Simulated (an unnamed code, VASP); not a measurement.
## Sr2Ag in VASP and in the unnamed code

Contents of INCAR:

```
SYSTEM = Sr2Ag
PREC = Accurate
ENCUT = 520
EDIFF = 1E-6
ISMEAR = -1
SIGMA = 0.1
LREAL = .FALSE.
LASPH = .TRUE.
NELM = 100
ALGO = Fast
ISIF = 2
LWAVE = .FALSE.
LCHARG = .TRUE.
GGA = PE
LELF = .TRUE.
LVHAR = .TRUE.
NBANDS = 40
```

The input KPOINTS:

```
regular mesh
0
G
  7 7 7
  0 0 0
```

File POSCAR:

```
Sr2Ag
1.0
    0.0000000000      0.0000000000      5.8717950000
    3.8135520000     -3.8135520000      2.9358980000
    3.8135520000      3.8135520000     -2.9358980000
Sr Ag
4 2
Direct
    0.6585000000      0.5000000000      0.8170000000
    0.1585000000      0.1830000000      0.5000000000
    0.3415000000      0.5000000000      0.1830000000
    0.8415000000      0.8170000000      0.5000000000
    0.2500000000      0.0000000000      0.0000000000
    0.7500000000      0.0000000000      0.0000000000
```

Input for the unnamed code:

```yaml
crystal:
  lattice:
    - [0.0, 0.0, 5.871795]
    - [3.813552, -3.813552, 2.935898]
    - [3.813552, 3.813552, -2.935898]
  atoms:
    - { symbol: Sr, position: [0.6585, 0.5, 0.817] }
    - { symbol: Sr, position: [0.1585, 0.183, 0.5] }
    - { symbol: Sr, position: [0.3415, 0.5, 0.183] }
    - { symbol: Sr, position: [0.8415, 0.817, 0.5] }
    - { symbol: Ag, position: [0.25, 0.0, 0.0] }
    - { symbol: Ag, position: [0.75, 0.0, 0.0] }
  symmetry: { tolerance: 0.0003 }
kpoints:
  mp_grid: { grid: [7, 7, 7], shift: [0, 0, 0] }
  band_path:
    path:
      - [0.0, 0.0, 0.0]
      - [0.0, 0.0, 0.5]
      - [0.0, 0.5, 0.5]
      - [0.0, 0.0, 0.0]
      - [0.79634147, 0.39817074, -0.39817074]
      - [0.20365853, 0.60182926, 0.39817074]
      - [0.0, 0.5, 0.5]
      - [0.0, 0.0, 0.5]
      - [0.5, 0.25, 0.25]
      - [0.5, 0.5, 0.0]
      - [0.0, 0.0, 0.0]
    npoints: 6
magnetization:
  spin_polarized: false
scf:
  occupations: { method: fermi_dirac }
  lower_state_search: "off"
  max_iter: 200
hamiltonian:
  pseudopotentials: { kind: paw }
  xc: pbe
basis:
  ecutwfc: 420
  fft_grid_basis: typed
output:
  forces: true
  stress: true
  eigenvalues: true
  bader: true
  populations: true
  elf: true
  write_potential: true
  volumetric_format: npy
  dos:
    e_range: [-12, 8]
    de: 0.05
    projected: { site_lists: { Ag: [Ag], Sr: [Sr] } }
checkpoint:
  read: saved_state
```

The cell was built by a generator and needn't be a form met in nature.

Alike in both runs: task single point; functional PBE; k mesh 7 × 7 × 7; no spin polarisation.

|  | VASP | unnamed code |
| --- | --- | --- |
| version | VASP 6.6.1 | unnamed code |
| potentials or method | VASP PAW PBE potentials, release 64 (Sr_sv, Ag) | PAW plane waves |
| plane-wave cutoff (eV) | 520 | 420 |
| occupations | fermi-dirac, width 0.1 eV | fermi-dirac |
| valence electrons in the cell | 62 | 78 |

VASP gave:

* pressure (GPa): 10.3
* largest component of the traceless stress (GPa): 1.11
* rms of the force components (eV/Å): 0.247

Question: Estimate the unnamed code's values.

Answer: Pressure (GPa): 10.2; largest component of the traceless stress (GPa): 1.14; rms of the force components (eV/Å): 0.250.

Atom by atom the forces differ by 0.003 eV/Å (rms over components). The two sets of potentials don't hold the same shells in valence.
